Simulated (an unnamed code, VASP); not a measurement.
## Cross-check of C (graphene 3 layers, AB) between VASP and the unnamed code

Aim: how closely do two programs agree when they are given the same cell, functional and k mesh? The structure shown is the end of the unnamed-code relaxation below.

Program: the unnamed code. Level of theory: plane waves, with VASP 6.6.1 beside it; PBE with D3(BJ). Results are calculated unless marked as measured.

## (1) The structure

The cell holds 6 atoms: 6 C. Cell: a = 2.465 Å, b = 2.465 Å, c = 44.400 Å, α = 90.0°, β = 90.0°, γ = 120.0°. Vacuum lies along c.

## (2) the unnamed code: relaxation, PBE with D3(BJ)

The unnamed code runs on its default PAW (the set named soft_2) files.

This run makes the geometry at which the two programs are then compared.

Contents of input.yaml:

```yaml
crystal:
  lattice:
    - [2.467, 0.0, 0.0]
    - [-1.2335, 2.1364846711, 0.0]
    - [0.0, 0.0, 44.4000000018]
  atoms:
    - { symbol: C, position: [0.6666666667, 0.3333333333, 0.4245495495] }
    - { symbol: C, position: [0.3333333333, 0.6666666667, 0.4245495495] }
    - { symbol: C, position: [0.0, 0.0, 0.5] }
    - { symbol: C, position: [0.6666666667, 0.3333333333, 0.5] }
    - { symbol: C, position: [0.6666666667, 0.3333333333, 0.5754504505] }
    - { symbol: C, position: [0.3333333333, 0.6666666667, 0.5754504505] }
  periodic: [true, true, false]
kpoints:
  mp_grid: { grid: [18, 18, 1] }
hamiltonian:
  xc: pbe
  dispersion: d3bj
scf:
  occupations: { method: fermi_dirac, width: 0.05 }
  convergence: { dr2_threshold: 1.0e-09 }
relax:
  f_tol: 0.004
  max_steps: 90
  cell: {}
output:
  write_potential: true
  write_density: true
  volumetric_format: npy
```

Command:

```
dft run input.yaml --threads 4 --pin off --max-ram 12288MiB --backend cpu --events-out ev --progress --plain --runs-dir out
```

Numbers of over 12 decimals in the logs are rounded to 6 here.

Log:

```text
Warning: relax.cell: scf.convergence.dr2_threshold = 1e-9 eV is looser than the 2.15138584985e-10 eV advised for a relaxation that steers and ends on the stress (1e-10 eV for each atom of the cell: 6, times the square of relax.cell.stress_2d_tol = 0.05 N/m over 16.7 Å (the atoms' height at the walk's start and 5 Å past either face), 2.994e-2 GPa, over a crystal's default 0.05). What an SCF threshold leaves in a stress goes as its square root, and in the free energy as the threshold itself, and one threshold admits the most on a small cell: [figures from the program's tests cut] Set scf.convergence.dr2_threshold to 2.15138584985e-10 eV or tighter. [rest of the remark cut]
Engine: dft, x86_64-unknown-linux-gnu
Pseudopotentials: kind: paw
Pseudopotential: C, paw, valence charge 4, recommended cutoff 420 eV (normal), C.paw
Functional definition: PBE
  parameter kappa = 0.804
  parameter beta = 0.066725
  exchange = pbe_x(kappa = kappa, mu = beta*pi^2/3)
  correlation = pbe_c(beta = beta)
Crystal: 6 atoms, lattice volume = 234.019 Å³
Basis set: ecut = 420 eV, 4403 PW (Γ), exchange–correlation on 36×36×600 points (8 copies of the dense FFT grid, shifted against one another)
Bands: 18, of which v1, the nominal top of the filled ones, is band 12 counted from 1 (11 counted from 0)
Symmetry: 12 space group operations
Space group: P-6m2 (ITA 187), of the structure as read, at distance tolerance 6.2e-5 Å
k-points: 37 of 324 (time reversal used)
Non-local potential: C, projectors of the file, l = 0: 2, l = 1: 2, l = 2: 1
PAW form: soft (Blöchl's): semilocal exchange-correlation on the pseudo side does not see the compensation charge
PAW one-centre angular grid: C, 110 points (default); XC on 64 Gauss nodes
Initial density: superposition of atomic densities (neutral atoms: chi_scale 0, normalization atom), corrected by the library's trained network
Initial wavefunctions: pseudopotential atomic-orbital guess
Functional: x = pbe(κ = 0.804, μ = 0.219515), c = pbe(β = 0.066725)
SCF iter   1: F=—  HF=-1506.387276 eV  |F-HF|=—  |Δ(HF+E_count)|=         —  Δρ=1.55e-3  dr2=6.39e-3  ethr=1.77e-3  ⟨swp⟩=14.1  Hψ=6152  notcnv=0
preconditioner: auto → LDOS  [metal: Δε(μ)=0.034 eV  Ē_g=14.992 eV  σ=0.050 eV  W_gap=0.16  n_scr=26 (ndim 8)  ℏωp=11.9 eV  f_vac=0.758  D(μ)=0.24/eV (n_scr^D=6)  β→1.0]
SCF iter   2: F=—  HF=-1506.388098 eV  |F-HF|=—  |Δ(HF+E_count)|=   8.21e-4  Δρ=6.10e-4  dr2=2.53e-3  ethr=2.66e-5  ⟨swp⟩=4.8  Hψ=2136  notcnv=0  defer=49
SCF iter   3: F=—  HF=-1506.387419 eV  |F-HF|=—  |Δ(HF+E_count)|=   6.78e-4  Δρ=2.28e-4  dr2=3.23e-4  ethr=1.05e-5  ⟨swp⟩=3.9  Hψ=1373  notcnv=0  defer=51
SCF iter   4: F=—  HF=-1506.387378 eV  |F-HF|=—  |Δ(HF+E_count)|=   4.16e-5  Δρ=4.58e-5  dr2=5.23e-6  ethr=1.34e-6  ⟨swp⟩=3.1  Hψ=1271  notcnv=0  defer=51
SCF iter   5: F=—  HF=-1506.387388 eV  |F-HF|=—  |Δ(HF+E_count)|=   1.06e-5  Δρ=1.99e-5  dr2=8.59e-7  ethr=2.18e-8  ⟨swp⟩=3.1  Hψ=1457  notcnv=0  defer=51
SCF iter   6: F=—  HF=-1506.387319 eV  |F-HF|=—  |Δ(HF+E_count)|=   6.98e-5  Δρ=3.17e-6  dr2=1.81e-8  ethr=3.58e-9  ⟨swp⟩=2.5  Hψ=1183  notcnv=0  defer=51
SCF iter   7: F=—  HF=-1506.387319 eV  |F-HF|=—  |Δ(HF+E_count)|=   1.18e-7  Δρ=1.13e-6  dr2=1.88e-9  ethr=7.53e-11  ⟨swp⟩=3.0  Hψ=1267  notcnv=0  defer=51
SCF iter   8: F=-1506.387319 eV  HF=-1506.387319 eV  |F-HF|=1.15e-9  |Δ(HF+E_count)|=   2.50e-8  Δρ=4.07e-7  dr2=3.05e-10  ethr=4.17e-12  ⟨swp⟩=10.2  Hψ=4411  notcnv=0
SCF 1 converged in 8 iterations: F = -1506.387319 eV  dr2 = 3.05e-10
  greatest PAW one-centre occupation: 0.672 electrons in one spin orbital (limit 2), on the C atom at site 3 (counted from 0), in its partial waves of l = 0
relax step   1: F+E_penalty+E_count = -1506.38731882 eV  Δ(F+E_penalty+E_count) = +0.000e0 eV  max|allowed force component| = 1.460e-2 eV/Å  Δτ_max = 0.0000 Å  P = -0.980 N/m  Ω = 234.019 Å³  fix = [c, alpha, beta]  reactions: c -0.000 N/m  (8 SCF iters, accepted)
[...]
relax step   5: F+E_penalty+E_count = -1506.38820594 eV  Δ(F+E_penalty+E_count) = -1.657e-5 eV  max|allowed force component| = 7.036e-5 eV/Å  Δτ_max = 0.0027 Å  P = -0.001 N/m  Ω = 233.679 Å³  energy of the carried Pulay correction = +1.389e-5 eV  fix = [c, alpha, beta]  reactions: c -0.000 N/m  (6 SCF iters, accepted)
[...]
relax step   6: F+E_penalty+E_count = -1506.38816086 eV  Δ(F+E_penalty+E_count) = +4.508e-5 eV  max|allowed force component| = 6.468e-5 eV/Å  Δτ_max = 0.0000 Å  P = -0.002 N/m  Ω = 233.679 Å³  fix = [c, alpha, beta]  reactions: c -0.000 N/m  stress off target by 1.95e-3 N/m on what of the cell is left free  SCF on the basis re-selected at this cell (its energy is not comparable with the rows above)  (3 SCF iters)
basis re-selected at this cell: Δ(F+E_penalty+E_count) = +4.508e-5 eV, ΔP = -0.001 N/m vs the last step (what re-selecting the basis moved, of the pressure what is left beyond the Pulay correction that the steps carried, after the strain that the cell walked since its last selection, with what the two solves' SCF thresholds leave and, on support functions, any second-order correction that the steps lacked; it is no m [...]
WARN: The output density's exchange-correlation potential varies sharply where the density is thin. Do not read a vacuum level from v_tot or v_xc, or from such a field of the output density. On a cell that repeats whose density bears no net charge and no dipole along the vacuum's axis use v_es (v_loc + v_h of the components); under efield.dipole_correction with no amplitude use v_es + v_field, which holds any externa [...]
SCF converged after 3 iterations
Free energy (F): -1506.388161 eV
Harris-Foulkes:  -1506.388161 eV  (|F-HF|=6.83e-10)
Internal energy: -1506.386456 eV  (E = F + TS)
E sigma→0 (E₀):  -1506.387308 eV
Entropy (-TS):   -0.001705 eV (-0.284 meV/atom)
Fermi energy:    -4.279344 eV
--- Per-component energies (eV) ---
  E_band       = -321.920234
  E_kinetic    = 545.414122
  E_local      = -78863.883155  (includes V_loc(G=0)·N_el)
  E_nonlocal   = 163.802552
  E_hartree    = 39115.065523
  E_xc         = -287.993891
  E_vxc        = -356.564748  (∫ρ·V_xc dr)
  E_paw        = -596.063220  (= ΣΔE_a)
  E_vpaw       = -40.820266  (= ΣTr[D̂ρ^β])
  E_aug_tail   = 0.000045  (compensation charges beyond the density's cutoff)
  E_ewald      = 38418.053168
  E_disp       = -0.781601  (pairwise vdW)
  E_smearing   = -0.001705  (= −TS)
  E_closure    = 0.000000  (closes the sum)
  Σ components = -1506.388161   (vs F -1506.388161, Δ=0.00e0)
--- Forces (eV/Å), atoms counted from 1 ---
  atom   1  C      0.00000000     0.00000000    -0.00006468
  atom   2  C     -0.00000000    -0.00000000     0.00002445
  atom   3  C     -0.00000000     0.00000000     0.00000000
  atom   4  C      0.00000000    -0.00000000    -0.00000000
  atom   5  C      0.00000000     0.00000000     0.00006468
  atom   6  C      0.00000000    -0.00000000    -0.00002445
  max |Σ_I F_I| component: 2.96e-16 eV/Å
--- 2D stress c σ (N/m, compression-positive) ---
       -0.001949      -0.000000       0.000000
        0.000000      -0.001949       0.000000
        0.000000       0.000000       0.000000
  P = ½ c Tr σ = -0.0019 N/m
--- Band table (eV; the first three rows and the last of 37) ---
  k-point 0: bands = [... 8 lower, -7.3049, -7.3049, -7.2957, -7.2957, -0.7805, -0.6123, 0.2004, 0.2436, ... 2 higher]
  k-point 1: bands = [... 8 lower, -7.5917, -7.4665, -7.4616, -7.4509, -0.6826, -0.5132, 0.3014, 0.3450, ... 2 higher]
  k-point 2: bands = [... 8 lower, -8.4054, -7.8859, -7.8782, -7.8646, -0.3888, -0.2162, 0.6043, 0.6493, ... 2 higher]
  k-point 36: bands = [... 8 lower, -14.8304, -4.7115, -4.2900, -4.2828, -4.2768, -4.2678, -3.8173, 6.0943, ... 2 higher]
  the weakly bound empty levels are not read free of the cell's end (no_gap_told)
--- Relaxed structure (4 steps of the walk, 4 accepted, 2 SCFs on fresh bases) ---
  F+E_penalty+E_count = -1506.38816086 eV   max|allowed force component| = 6.468e-5 eV/Å   (the final SCF, on the basis selected at the relaxed cell)
  cell:  # Å, volume = 233.6788 Å³
    - [2.465204, 0, 0.0]
    - [-1.232602, 2.134929, 0.0]
    - [0.0, 0.0, 44.4000000018]
  atoms:
    - { symbol: C, position: [0.666667, 0.333333, 0.423629] }
    - { symbol: C, position: [0.333333, 0.666667, 0.423619] }
    - { symbol: C, position: [-2.467162276908891e-17, -1.8503717076816684e-17, 0.5] }
    - { symbol: C, position: [0.666667, 0.333333, 0.5] }
    - { symbol: C, position: [0.666667, 0.333333, 0.576371] }
    - { symbol: C, position: [0.333333, 0.666667, 0.576381] }
```

Wall time 22 s (4 threads of Intel Xeon 6975P-C (Granite Rapids), shared host); peak memory 0.63 GiB.

Reading the cycles: dr2 is the Hartree energy of the density residual (eV), the measure of convergence; HF is the Harris–Foulkes estimate of the energy, which meets the free energy F at convergence.

## (3) VASP: single point, PBE with D3(BJ)

The same cell, functional, mesh and smearing now go to VASP, with its own data sets.

Lines of VASP's logs that name or quote its potential files are left out.

Contents of INCAR:

```
SYSTEM = C
PREC = Accurate
ENCUT = 520
EDIFF = 1E-06
NELM = 120
ISMEAR = -1
SIGMA = 0.05
LREAL = .FALSE.
ALGO = Normal
GGA = PE
IVDW = 12
NBANDS = 18
LORBIT = 11
LWAVE = .FALSE.
LCHARG = .FALSE.
ISIF = 2
LDIPOL = .TRUE.
IDIPOL = 3
DIPOL = 0.5 0.5 0.5
LVHAR = .TRUE.
LASPH = .TRUE.
GGA_COMPAT = .FALSE.
NELMDL = -8
KPAR = 2
```

Contents of POSCAR:

```
C
1.0
    2.4652039198      0.0000000000      0.0000000000
   -1.2326019599      2.1349292200      0.0000000000
    0.0000000000      0.0000000000     44.4000000018
C
6
Direct
    0.6666666667      0.3333333333      0.4236287934
    0.3333333334      0.6666666666      0.4236194167
    0.0000000000      1.0000000000      0.5000000000
    0.6666666667      0.3333333333      0.5000000000
    0.6666666667      0.3333333333      0.5763712066
    0.3333333334      0.6666666666      0.5763805833
```

Contents of KPOINTS:

```
Automatic mesh
0
Gamma
18 18 1
0 0 0
```

Potentials, in the order of the species: C (PBE family, release 64).

Command:

```
mpirun -np 2 vasp_std
```

Log:

```text
[banner, memory and clock lines left out]
running    2 mpi-ranks, on    1 nodes
 distrk:  each k-point on    1 cores,    2 groups
 distr:  one band on    1 cores,    1 groups

 POSCAR found type information on POSCAR C
 POSCAR found :  1 types and       6 ions
 LDA part: xc-table for (Slater+PW92), standard interpolation
 POSCAR, INCAR and KPOINTS ok, starting setup
 FFT: planning ... GRIDC
 FFT: planning ... GRID_SOFT
 FFT: planning ... GRID
 WAVECAR not read
 entering main loop
       N       E                     dE             d eps       ncg     rms          rms(c)
DAV:   1     0.201847604683E+03    0.20185E+03   -0.97912E+03  1428   0.100E+03
DAV:   2    -0.333128398212E+02   -0.23516E+03   -0.20916E+03  2012   0.221E+02
DAV:   3    -0.584426267607E+02   -0.25130E+02   -0.24834E+02  1624   0.896E+01
DAV:   4    -0.589386844222E+02   -0.49606E+00   -0.49511E+00  1848   0.157E+01
DAV:   5    -0.589521096149E+02   -0.13425E-01   -0.13417E-01  2022   0.221E+00
DAV:   6    -0.589524524156E+02   -0.34280E-03   -0.34274E-03  2082   0.328E-01
DAV:   7    -0.589524579591E+02   -0.55435E-05   -0.55425E-05  2094   0.349E-02
DAV:   8    -0.589524581306E+02   -0.17151E-06   -0.17224E-06  1840   0.557E-03    0.109E+01
DAV:   9    -0.562333855780E+02    0.27191E+01   -0.26312E+00  1682   0.921E+00    0.641E+00
DAV:  10    -0.553099866920E+02    0.92340E+00   -0.33557E+00  1802   0.104E+01    0.164E+00
DAV:  11    -0.553068778024E+02    0.31089E-02   -0.12912E-01  1766   0.200E+00    0.123E-01
DAV:  12    -0.553060499644E+02    0.82784E-03   -0.43328E-03  1876   0.403E-01    0.848E-02
DAV:  13    -0.553045201893E+02    0.15298E-02   -0.12681E-03  1806   0.179E-01    0.467E-02
DAV:  14    -0.553041176619E+02    0.40253E-03   -0.52415E-04  1750   0.113E-01    0.270E-02
[...]
DAV:  19    -0.553052820246E+02   -0.95620E-04   -0.49357E-06  1484   0.878E-03    0.286E-03
DAV:  20    -0.553053194946E+02   -0.37470E-04   -0.14922E-06  1490   0.487E-03    0.123E-03
DAV:  21    -0.553053406859E+02   -0.21191E-04   -0.83482E-07  1362   0.349E-03    0.101E-03
DAV:  22    -0.553053488944E+02   -0.82085E-05   -0.91563E-08  1322   0.192E-03    0.411E-04
DAV:  23    -0.553053561142E+02   -0.72198E-05   -0.13694E-07  1192   0.175E-03    0.381E-04
DAV:  24    -0.553053576790E+02   -0.15648E-05   -0.13043E-08  1278   0.996E-04    0.123E-04
DAV:  25    -0.553053588992E+02   -0.12202E-05   -0.51052E-09  1084   0.458E-04    0.663E-05
DAV:  26    -0.553053594767E+02   -0.57746E-06   -0.15026E-09  1110   0.303E-04
   1 F= -.56086975E+02 E0= -.56086122E+02  d E =-.170529E-02
```

From OUTCAR (step 3):

```text
ion  position               nearest neighbor table
   1  0.667  0.333  0.424-   2 1.42   2 1.42   2 1.42
   2  0.333  0.667  0.424-   1 1.42   1 1.42   1 1.42
   3  0.000  0.000  0.500-   4 1.42   4 1.42   4 1.42
   4  0.667  0.333  0.500-   3 1.42   3 1.42   3 1.42
   5  0.667  0.333  0.576-   6 1.42   6 1.42   6 1.42
   6  0.333  0.667  0.576-   5 1.42   5 1.42   5 1.42

  LATTYP: Found a hexagonal cell.
 ALAT       =     2.4652039198
 C/A-ratio  =    18.0106804330

 Subroutine GETGRP returns: Found 12 space group operations
 (whereof 12 operations were pure point group operations)

The static configuration has the point symmetry D_3h.

 Found     37 irreducible k-points:

   k-points           NKPTS =     37   k-points in BZ     NKDIM =     37   number of bands    NBANDS=     18

   dimension x,y,z NGX =    18 NGY =   18 NGZ =  336
   dimension x,y,z NGXF=    36 NGYF=   36 NGZF=  672

   ENCUT  =  520.0 eV  38.22 Ry    6.18 a.u.   4.58  4.58 82.55*2*pi/ulx,y,z

   NELECT =      24.0000    total number of electrons

 k-points in reciprocal lattice and weights: Automatic mesh
   0.00000000  0.00000000  0.00000000       0.003
   0.05555556  0.00000000  0.00000000       0.019
   0.11111111  0.00000000  0.00000000       0.019
   0.16666667  0.00000000  0.00000000       0.019
   0.22222222  0.00000000  0.00000000       0.019
   0.27777778  0.00000000  0.00000000       0.019
   0.33333333  0.00000000  0.00000000       0.019
   0.38888889  0.00000000  0.00000000       0.019
   0.44444444  0.00000000  0.00000000       0.019
[...]
0.33333333  0.27777778  0.00000000       0.037
   0.33333333  0.33333333  0.00000000       0.006

 dipolmoment           0.000000      0.000000     -0.000000 electrons x Angstroem

 average (electrostatic) potential at core
       1 -57.6743       2 -57.6599       3 -57.6437       4 -57.6742       5 -57.6743
       6 -57.6599

 E-fermi :  -2.2462

 k-point     1 :       0.0000    0.0000    0.0000
  band No.  band energies     occupation
    ...
      8      -5.2731      2.00000
      9      -5.2695      2.00000
     10      -5.2695      2.00000
     11      -5.2600      2.00000
     12      -5.2600      2.00000
     13       1.2544      0.00000
     14       1.4244      0.00000
     15       2.0091      0.00000
     16       2.1448      0.00000
     17       2.3013      0.00000
    ...

 k-point     2 :       0.0556    0.0000    0.0000
  band No.  band energies     occupation
    ...
      8      -5.5673      2.00000
      9      -5.5557      2.00000
     10      -5.4311      2.00000
     11      -5.4260      2.00000
     12      -5.4150      2.00000
     13       1.3524      0.00000
     14       1.5234      0.00000
     15       2.1108      0.00000
     16       2.2464      0.00000
     17       2.4024      0.00000
    ...

 k-point     3 :       0.1111    0.0000    0.0000
  band No.  band energies     occupation
    ...
      8      -6.3854      2.00000
      9      -6.3686      2.00000
     10      -5.8496      2.00000
     11      -5.8417      2.00000
     12      -5.8280      2.00000
     13       1.6461      0.00000
     14       1.8204      0.00000
     15       2.4161      0.00000
     16       2.5514      0.00000
     17       2.7056      0.00000
    ...

 Edisp (eV)   -0.78162

  Total       0.23117     0.23117    -0.03120    -0.00000     0.00000    -0.00000
  in kB       1.58499     1.58499    -0.21389    -0.00000     0.00000    -0.00000
  external pressure =        0.99 kB  Pullay stress =        0.00 kB

  energy-cutoff  :      520.00
  volume of cell :      233.68
      direct lattice vectors                 reciprocal lattice vectors
     2.465203920  0.000000000  0.000000000     0.405645956  0.234199802  0.000000000
    -1.232601960  2.134929220  0.000000000     0.000000000  0.468399603  0.000000000
     0.000000000  0.000000000 44.400000002     0.000000000  0.000000000  0.022522523

 POSITION                                       TOTAL-FORCE (eV/Angst)
 -----------------------------------------------------------------------------------
      1.23260      0.71164     18.80912         0.000000     -0.000000     -0.000366
      0.00000      1.42329     18.80870        -0.000000      0.000000     -0.000179
      0.00000      0.00000     22.20000         0.000000      0.000000      0.000000
      1.23260      0.71164     22.20000        -0.000000     -0.000000      0.000000
      1.23260      0.71164     25.59088         0.000000     -0.000000      0.000366
      0.00000      1.42329     25.59130        -0.000000      0.000000      0.000179
 -----------------------------------------------------------------------------------
    total drift:                               -0.000000      0.000000      0.000000

  FREE ENERGIE OF THE ION-ELECTRON SYSTEM (eV)
  ---------------------------------------------------
  free  energy   TOTEN  =       -56.0869745044 eV

  energy  without entropy=      -56.0852692180  energy(sigma->0) =      -56.08612186

 vacuum level on the upper side and lower side of the slab         2.033         2.033

 total charge
# of ion       s       p       d       tot
------------------------------------------
    1        0.863   1.787   0.000   2.650
    2        0.863   1.788   0.000   2.651
    3        0.863   1.790   0.000   2.652
    4        0.864   1.786   0.000   2.650
    5        0.863   1.787   0.000   2.650
    6        0.863   1.788   0.000   2.651
--------------------------------------------------
tot          5.179  10.725   0.000  15.904

[... 3 further parts left out ...]
```

## (4) Comparison

Known differences besides the potentials themselves: the unnamed code cuts the interaction across the vacuum, VASP repeats the sheet with a dipole correction (LDIPOL); the cutoff is 420 eV in the unnamed code and 520 eV in VASP. Total energies have different zeros and are not compared.

Where the cell holds vacuum, a pressure given here is an average over it and none of the material.

## (5) Results

```
r.m.s. force difference (single point, PBE with D3(BJ)) : 0.12 meV/Å
```

What this shows: The r.m.s. force difference is 0.12 meV/Å (single point, PBE with D3(BJ)), within the 12 meV/Å picked in this series as the mark of a large difference. 1 further pair of this series is not shown here. How closely two codes agree says nothing of how well the functional describes the real material.

[Lines on the potential files, build, host, timing and source positions are cut from VASP's logs without a mark.]

[Logs are printed without paths, hosts, clocks, repeated set-up lines and the standing remarks that a program may print on its own settings, such as how far it seeks lower states.]

[Hosts, paths, dates, database ids (printed as entryN), source tags and the programs' standing remarks are cut or masked in the printed files.]

[VASP runs that did not converge can be left out without a line of their own.]
